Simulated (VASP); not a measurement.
# YB6N (a cell with a defect) in VASP: further runs, part 2 of 2

VASP 6.6.1. Earlier steps stand in the parts before.

## (4) Single point, PBE

Input file INCAR:

```
SYSTEM = YB6N
PREC = Accurate ; ENCUT = 520
EDIFF = 1E-7 ; ISMEAR = 0
SIGMA = 0.1 ; LREAL = .FALSE.
LASPH = .TRUE. ; NELM = 80
ALGO = Normal ; ISIF = 2
LWAVE = .FALSE. ; LCHARG = .FALSE.
GGA = PE ; NBANDS = 27
```

Input file KPOINTS:

```
regular mesh
0
G
  3 3 3
  0 0 0
```

Input file POSCAR:

```
YB6N
1.0
    4.3446310000      0.0046980000     -0.0021970000
    0.0046980000      4.4007660000      0.0115120000
   -0.0021970000      0.0115120000      4.3806910000
Y B N
1 6 1
Direct
    0.9979953271      0.9883315018      0.0221289115
    0.2019371383      0.5684921982      0.5171266756
    0.5314013717      0.2301360939      0.4784033300
    0.8115065462      0.4931653125      0.5340864171
    0.5499064538      0.8106147315      0.4901659002
    0.4910713119      0.5229892623      0.1941959000
    0.5288866472      0.5361083791      0.8101775004
    0.4373704676      0.2215255463     -0.1479203393
```

Potentials or basis: VASP PAW PBE potentials, release 64 (Y_sv, B, N).

Launch:

```sh
cat potpaw_PBE.64/Y_sv/POTCAR potpaw_PBE.64/B/POTCAR potpaw_PBE.64/N/POTCAR > POTCAR
mpirun -np 1 vasp_std > vasp.out
```

OUTCAR:

```text
SYSTEM = YB6N
   PREC = Accurate
   ENCUT = 520
   EDIFF = 1E-7
   ISMEAR = 0
   LREAL = .FALSE.
   LASPH = .TRUE.
   NELM = 80
   ISIF = 2
   GGA = PE

 ion  position               nearest neighbor table
   1  0.998  0.988  0.022-   8 2.29   8 2.74   5 2.93   2 2.97   7 3.00   2 3.02   3 3.04   6 3.05
                             6 3.10   5 3.14   4 3.17   4 3.18   7 3.19   4 3.22   3 3.24   5 3.25
   2  0.202  0.568  0.517-   4 1.73   5 1.85   6 1.90   7 1.92   3 2.07   1 2.97   1 3.02
   3  0.531  0.230  0.478-   8 1.69   4 1.70   6 1.80   5 1.85   7 1.99   2 2.07   1 3.04   1 3.24

   4  0.812  0.493  0.534-   3 1.70   2 1.73   7 1.74   5 1.81   6 2.04   1 3.17   1 3.18   1 3.22

   5  0.550  0.811  0.490-   4 1.81   6 1.83   7 1.85   3 1.85   2 1.85   1 2.93   1 3.14   1 3.25

   6  0.491  0.523  0.194-   7 1.69   3 1.80   5 1.83   2 1.90   4 2.04   1 3.05   1 3.10
   7  0.529  0.536  0.810-   8 1.45   6 1.69   4 1.74   5 1.85   2 1.92   3 1.99   1 3.00   1 3.19

   8  0.437  0.222  0.852-   7 1.45   3 1.69   1 2.29   1 2.74

  LATTYP: Found a triclinic cell.
 ALAT       =     6.1907077604
 B/A-ratio  =     0.7017992552
 C/A-ratio  =     1.0056564041
[... 194 lines left out ...]
  band No.  band energies     occupation
      1     -38.2465      2.00000
      2     -18.2757      2.00000
      3     -18.1966      2.00000
      4     -18.1121      2.00000
      5     -12.3214      2.00000
      6      -7.4388      2.00000
[... 409 lines left out ...]
     26      10.8981      0.00000
     27      11.3960      0.00000

------------------------ aborting loop because EDIFF is reached ----------------------------------------

  FORCE on cell =-STRESS in cart. coord.  units (eV):
  Direction    XX          YY          ZZ          XY          YZ          ZX
  --------------------------------------------------------------------------------------
  -------------------------------------------------------------------------------------
  Total       -7.2757551     -1.5609296     -3.8677985      2.2044520      2.1729686     -1.8859278
  in kB     -139.1773170    -29.8588933    -73.9867964     42.1687800     41.5665373    -36.0757576
  external PRESSURE =     -81.0076689 kB  Pullay stress =       0.0000000 kB

 VOLUME and BASIS-vectors are now :
 -----------------------------------------------------------------------------
  energy-cutoff  :      520.00
  volume of cell :       83.76
      direct lattice vectors                 reciprocal lattice vectors
     4.344631000  0.004698000 -0.002197000     0.230169469 -0.000246019  0.000116081
     0.004698000  4.400766000  0.011512000    -0.000246019  0.227234993 -0.000597273
    -0.002197000  0.011512000  4.380691000     0.000116081 -0.000597273  0.228276117

 POSITION                                       TOTAL-FORCE (eV/Angst)
 -----------------------------------------------------------------------------------
      4.34052      4.35436      0.10612        -0.640347     -0.425272      0.224354
      0.87888      2.50870      2.27147         0.507763     -0.108151     -1.702554
      2.30877      1.02078      2.09722         0.099471     -3.142549      0.858019
      3.52684      2.18027      2.34356         2.302027      2.908369     -2.047036
      2.39187      3.57555      2.15539        -0.875382      0.375224     -0.732971
      2.13555      2.30610      0.85565         0.342638      1.214582      2.190262
      2.29856      2.37110      3.55415        -0.166285      1.763039      1.009684
      1.89938      0.98675      3.73429        -1.569885     -2.585242      0.200242
 -----------------------------------------------------------------------------------
    total drift:                               -0.000001     -0.000134      0.000075

  FREE ENERGIE OF THE ION-ELECTRON SYSTEM (eV)
  ---------------------------------------------------
  free  energy   TOTEN  =       -53.2810425789 eV

  energy  without entropy=      -53.2640680474  energy(sigma->0) =      -53.27255531
```

OSZICAR:

```text
N       E                     dE             d eps       ncg     rms          rms(c)
DAV:   1     0.115679743357E+03    0.11568E+03   -0.16357E+04   756   0.119E+03
DAV:   2    -0.511545953286E+02   -0.16683E+03   -0.15832E+03   932   0.252E+02
DAV:   3    -0.605131667616E+02   -0.93586E+01   -0.92011E+01  1168   0.510E+01
DAV:   4    -0.606995633257E+02   -0.18640E+00   -0.18595E+00  1112   0.637E+00
DAV:   5    -0.607026060240E+02   -0.30427E-02   -0.30417E-02  1045   0.755E-01    0.188E+01
DAV:   6    -0.539830933421E+02    0.67195E+01   -0.15755E+01   947   0.231E+01    0.165E+01
DAV:   7    -0.533092773535E+02    0.67382E+00   -0.32039E+00  1000   0.101E+01    0.127E+01
DAV:   8    -0.532860456390E+02    0.23232E-01   -0.78258E-01   984   0.399E+00    0.576E+00
DAV:   9    -0.532889528312E+02   -0.29072E-02   -0.16064E-01   950   0.224E+00    0.730E-01
DAV:  10    -0.532810729929E+02    0.78798E-02   -0.33726E-02   965   0.112E+00    0.280E-01
DAV:  11    -0.532811021069E+02   -0.29114E-04   -0.38211E-03   944   0.330E-01    0.144E-01
DAV:  12    -0.532810399774E+02    0.62130E-04   -0.36136E-04   965   0.126E-01    0.413E-02
DAV:  13    -0.532810435455E+02   -0.35682E-05   -0.86353E-05   992   0.504E-02    0.115E-02
DAV:  14    -0.532810429034E+02    0.64208E-06   -0.13087E-05   949   0.174E-02    0.653E-03
DAV:  15    -0.532810428149E+02    0.88537E-07   -0.12817E-06   981   0.572E-03    0.214E-03
DAV:  16    -0.532810426425E+02    0.17241E-06   -0.37615E-07   797   0.349E-03    0.105E-03
DAV:  17    -0.532810425789E+02    0.63538E-07   -0.52874E-08   495   0.147E-03
   1 F= -.53281043E+02 E0= -.53272555E+02  d E =-.169745E-01
```

stdout:

```text
POSCAR found type information on POSCAR Y B N
 POSCAR found :  3 types and       8 ions
 scaLAPACK will be used
 LDA part: xc-table for (Slater+PW92), standard interpolation
 POSCAR, INCAR and KPOINTS ok, starting setup
 FFT: planning ... GRIDC
 FFT: planning ... GRID_SOFT
 FFT: planning ... GRID
 WAVECAR not read
 entering main loop
```

Run time: 24 s. Hardware: 1 thread of AMD EPYC 9R45 (Zen 5), shared host; peak memory 0.19 GiB.

What came out:

* Free energy: -53.2810 eV
* Pressure: -8.1 GPa
* Largest force: 4.237 eV/Å
* Band gap on the k mesh: none (metal or under the smearing width)

Forces on the atoms (eV/Å):
```
Y   -0.640 -0.425  0.224
B    0.508 -0.108 -1.703
B    0.099 -3.143  0.858
B    2.302  2.908 -2.047
B   -0.875  0.375 -0.733
B    0.343  1.215  2.190
B   -0.166  1.763  1.010
N   -1.570 -2.585  0.200
```

Stress tensor (GPa, compression positive):
```
-13.92   4.22  -3.61
  4.22  -2.99   4.16
 -3.61   4.16  -7.40
```

Caveat: the k mesh is coarse (spacing up to 0.48 Å⁻¹), so the values aren't converged.

## (5) Molecular dynamics, PBE

Input file INCAR:

```
SYSTEM = YB6N
PREC     = Accurate       ! precision mode
ENCUT    = 520            ! plane-wave cutoff, eV
EDIFF    = 1E-5           ! SCF threshold, eV
ISMEAR   = 0              ! smearing method
SIGMA    = 0.1            ! smearing width, eV
LREAL    = .FALSE.        ! projectors in reciprocal space
LASPH    = .TRUE.         ! aspherical terms in the spheres
NELM     = 80             ! most SCF steps
ALGO     = Fast           ! electronic algorithm
ISIF     = 2              ! what is computed and relaxed
LWAVE    = .FALSE.        ! write WAVECAR
LCHARG   = .FALSE.        ! write CHGCAR
GGA      = PE             ! functional
IBRION   = 0              ! ionic algorithm
NSW      = 30             ! ionic steps
POTIM    = 1.0            ! step
TEBEG    = 1200.0       
TEEND    = 1200.0       
ISYM     = 0            
NELMIN   = 4            
RANDOM_SEED= 563443 0 0   
MDALGO   = 3            
LANGEVIN_GAMMA= 10 10 10
```

KPOINTS is that of step 4.

Input file POSCAR:

```
YB6N
1.0
    4.3446310000      0.0046980000     -0.0021970000
    0.0046980000      4.4007660000      0.0115120000
   -0.0021970000      0.0115120000      4.3806910000
Y B N
1 6 1
Direct
    0.9920850000      0.9974360000      0.0163150000
    0.2056480000      0.5203980000      0.4897830000
    0.5091040000      0.2145540000      0.5056100000
    0.8043510000      0.4973020000      0.4961390000
    0.5099510000      0.7807340000      0.5017660000
    0.5022320000      0.4867350000      0.2132670000
    0.4974440000      0.5061140000      0.8017850000
    0.4737440000      0.2848560000      0.0235280000
```

Launch:

```sh
cat potpaw_PBE.64/Y_sv/POTCAR potpaw_PBE.64/B/POTCAR potpaw_PBE.64/N/POTCAR > POTCAR
mpirun -np 1 vasp_std > vasp.out
```

It took 4.4 min on 1 thread of AMD EPYC 9R45 (Zen 5), shared host; peak memory 0.23 GiB.

Step by step:
```tsv
step	potential energy change (eV)	largest force (eV/Å)	pressure (GPa)	volume (Å³)	temperature (K)
1	0.0000	14.3331	6.07	83.76	1231
2	0.1233	14.9267	6.84	83.76	1167
3	-0.0498	13.6110	6.12	83.76	1350
4	-0.4379	10.6710	4.24	83.76	1705
5	-0.8013	7.3569	2.12	83.76	1975
6	-1.0085	4.5655	0.38	83.76	2074
7	-1.0753	5.0648	-0.93	83.76	2030
8	-1.0289	5.4585	-1.82	83.76	1902
9	-0.9266	5.7680	-2.55	83.76	1739
10	-0.8115	5.9018	-3.16	83.76	1554
11	-0.7337	5.7234	-3.83	83.76	1438
12	-0.6948	5.4783	-4.53	83.76	1391
13	-0.7180	5.2532	-5.44	83.76	1431
14	-0.7831	4.8053	-6.52	83.76	1495
15	-0.8601	4.2443	-7.60	83.76	1514
16	-0.9292	3.7075	-8.57	83.76	1505
17	-0.9634	3.2466	-9.35	83.76	1503
18	-0.9667	3.0287	-9.96	83.76	1510
19	-0.9540	3.0085	-10.45	83.76	1468
20	-0.9128	3.4157	-10.75	83.76	1306
21	-0.8621	4.2922	-10.87	83.76	1192
22	-0.8428	4.9383	-10.92	83.76	1175
23	-0.8407	5.3223	-10.96	83.76	1211
24	-0.8491	5.4584	-10.95	83.76	1274
25	-0.8667	5.3261	-10.89	83.76	1338
26	-0.8960	4.9975	-10.77	83.76	1442
27	-0.9260	4.5326	-10.57	83.76	1518
28	-0.9396	3.9967	-10.27	83.76	1466
29	-0.9517	4.5462	-9.96	83.76	1396
30	-0.9627	5.2926	-9.63	83.76	1415
```

Caveat: the k mesh is coarse (spacing up to 0.48 Å⁻¹), so the values aren't converged.
